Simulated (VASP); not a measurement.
A convergence study with VASP on Tc (hcp): one setting is varied, all else stays as given below, so the limit is that of these other settings. The cell's lengths are 1 % over those of the tabulated start and one atom is moved, so it is off equilibrium.

```
CELL_PARAMETERS angstrom
      1.38370    -2.39664     0.00000
      1.38370     2.39664     0.00000
      0.00000     0.00000     4.43390
ATOMIC_POSITIONS crystal
  Tc 0.33333 0.66667 0.25000
  Tc 0.68856 0.35523 0.75000
```

Level of theory: PBE GGA, VASP's PBE PAW potentials (set 64) (plane waves; VASP). The tightest run used: 1000 eV cut-off, 17×17×9 Γ-centred mesh, first-order Methfessel-Paxton smearing of 0.10 eV, potentials Tc_pv.

```json
[
 {"setting": "ENCUT = 150", "E (eV/atom)": "-3.8475", "pressure (GPa)": "-898.36", "largest force (eV/Å)": "0.243", "plane waves": "135"},
 {"setting": "ENCUT = 200", "E (eV/atom)": "-9.7308", "pressure (GPa)": "-166.61", "largest force (eV/Å)": "0.134", "plane waves": "200"},
 {"setting": "ENCUT = 250", "E (eV/atom)": "-10.3040", "pressure (GPa)": "-27.74", "largest force (eV/Å)": "0.158", "plane waves": "282"},
 {"setting": "ENCUT = 300", "E (eV/atom)": "-10.3486", "pressure (GPa)": "-7.03", "largest force (eV/Å)": "0.159", "plane waves": "359"}
]
```

### Question
These are the cheaper rows. Estimate the results at ENCUT = 1000, and how far the last row shown lies from them.

### Answer

```
quantity              tightest run  last row shown is off by
--------------------  ------------  ------------------------
E (eV/atom)               -10.3422                   -0.0063
pressure (GPa)               -5.57                     -1.46
largest force (eV/Å)         0.161                    -0.002
```

Left out are rungs that failed or repeat a setting and relaxations that didn't move; long series are thinned to 24 rows.

The compound is Tc in the hcp structure. The cell was not relaxed at this level, it is distorted from the ideal structure.
